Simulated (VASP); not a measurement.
HCl (space group Cmc2_1): the measured cell of entry 9016437 of the Crystallography Open Database is

```cif
data_H4Cl4
_chemical_formula_sum 'H4 Cl4'
_space_group_name_H-M_alt 'Cmc21'
_space_group_IT_number 36
_space_group_name_Hall 'C 2c -2'
_cell_length_a 5.82500
_cell_length_b 5.05300
_cell_length_c 5.37300
_cell_angle_alpha 90.000
_cell_angle_beta 90.000
_cell_angle_gamma 90.000
loop_
_atom_site_label
_atom_site_type_symbol
_atom_site_symmetry_multiplicity
_atom_site_Wyckoff_symbol
_atom_site_fract_x
_atom_site_fract_y
_atom_site_fract_z
_atom_site_occupancy
H1 H 4 a 0.00000 0.08100 0.33000 1
Cl1 Cl 4 a 0.00000 0.75000 0.00000 1
```
(The calculation used a cell of 4 atoms; values per cell refer to that cell.)

Computed with r2SCAN meta-GGA, VASP's PBE PAW potentials (set 64) (plane waves; VASP). Run with 400 eV cut-off, 7×7×5 Γ-centred mesh, tetrahedra with Blöchl corrections, potentials H Cl.

The calculation is for a static lattice at zero pressure; the measurement, whose temperature isn't given here, holds thermal and zero-point expansion. The entry's conditions were not checked, so it may have been measured under pressure.

**Question.** How far does the relaxed conventional cell lie from the measured one?

**Answer.** 
```json
[
 {"": "a (Å)", "measured": "5.825", "computed": "5.849", "difference": "+0.4 %"},
 {"": "b (Å)", "measured": "5.053", "computed": "4.946", "difference": "-2.1 %"},
 {"": "c (Å)", "measured": "5.373", "computed": "5.157", "difference": "-4.0 %"},
 {"": "V (Å³/atom)", "measured": "19.77", "computed": "18.65", "difference": "-5.7 %"}
]
```

The structure comes from a measured HCl entry (Cmc2_1) of the Crystallography Open Database, whose conditions weren't checked. It was relaxed first, which changed the volume by -6 %. Symmetry was kept, so distortions that lower it aren't found.
